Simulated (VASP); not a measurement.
Data:

```
CELL_PARAMETERS angstrom
      1.59066    -2.82055     0.00000
      1.59066     2.82055     0.00000
      0.00000     0.00000     5.19930
ATOMIC_POSITIONS crystal
  Mg 0.33333 0.66667 0.25000
  Mg 0.68139 0.34805 0.75000
```

These are PBE GGA, VASP's PBE PAW potentials (set 64) (plane waves; VASP) values and carry that method's errors. Run with 400 eV cut-off, 12×12×7 Γ-centred mesh, first-order Methfessel-Paxton smearing of 0.10 eV, potentials Mg.

Q: Give the stress tensor in GPa (positive for a compressed cell).

A: 
```
-0.19  -0.13   0.00
-0.13  -0.93   0.00
 0.00   0.00  -1.01
```
The pressure is its mean diagonal, -0.71 GPa.

The compound is Mg in the hcp structure. The cell was not relaxed at this level, atoms are displaced from their ideal sites.
